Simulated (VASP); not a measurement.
# ZnHOF: convergence, molecular dynamics at constant energy

ZnHOF, molecule in box, 4 atoms in the cell. PBE, molecular dynamics; PAW potentials O, Zn, F, H (PBE set). VASP 6.6.1.

Wanted: spread of the conserved energy within 1 meV/atom.

Ensemble: NVE; Temperature set (K): 1000; Hydrogen mass (amu): natural.

POSCAR:
```
ZnHOF
1.0
   13.0000000000      0.0000000000      0.0000000000
    0.0000000000     11.0000000000      0.0000000000
    0.0000000000      0.0000000000     12.0000000000
O Zn F H
1 1 1 1
Direct
    0.3846692300      0.5308636400      0.4821250000
    0.5039923100      0.4775090900      0.5310083300
    0.6173307700      0.4191727300      0.5863166700
    0.3884615400      0.5846454500      0.4193500000
```

## Time step (fs)

| Time step (fs) | Spread of the conserved energy (meV/atom) | Time (s) |
|---|---|---|
| 3 | no result | 56 |
| 2 | 7.3 | 49 |
| 1.5 | 2.1 | 57 |
| 1 | 1.1 | 70 |
| 0.75 | 0.6 | 85 |
| 0.5 | 0.3 | 101 |
| 0.25 (reference) | 0.1 | 211 |

## Question

The rows run from the loosest to the tightest. For each series: choose the loosest value from which every tighter one stays within the tolerance.

## Answer

- Time step (fs): 0.75

## All choices together

| Input | Spread of the conserved energy (meV/atom) | Time (s) |
|---|---|---|
| chosen settings | 0.6 | 85 |
| reference settings throughout | 0.1 | 211 |

The tolerance is met.

## The input

INCAR:
```
  GGA = PE
  PREC = Normal
  ENCUT = 400
  EDIFF = 1E-6
  NELMIN = 4
  NELM = 60
  ALGO = Normal
  LREAL = Auto
  LASPH = T
  ISMEAR = 0
  SIGMA = 0.05
  ISYM = 0
  LWAVE = F
  LCHARG = F
  IBRION = 0
  NSW = 53
  POTIM = 0.75
  TEBEG = 1000
  MDALGO = 1
  ANDERSEN_PROB = 0.0
  ISIF = 0
  RANDOM_SEED = 721174 0 0
  NCORE = 4
```

KPOINTS:
```
k-points
0
Gamma
  1 1 1
```

Commands:
```
cat potpaw_PBE.64/O/POTCAR potpaw_PBE.64/Zn/POTCAR potpaw_PBE.64/F/POTCAR potpaw_PBE.64/H/POTCAR > POTCAR
mpirun -np 4 vasp_gam > vasp.out
```

Limits: 40 fs of 4 atoms are too short for converged averages.

The chosen input took VASP 6.6.1 85 s on 4 cores (AMD EPYC 9R45 (Zen 5)), a shared host.

## An input that fails: time step far too long

It runs to its end, but gives no usable result.

Changed tags against the starting input:
```
- NSW = 80
- POTIM = 0.5
+ NSW = 20
+ POTIM = 5
```
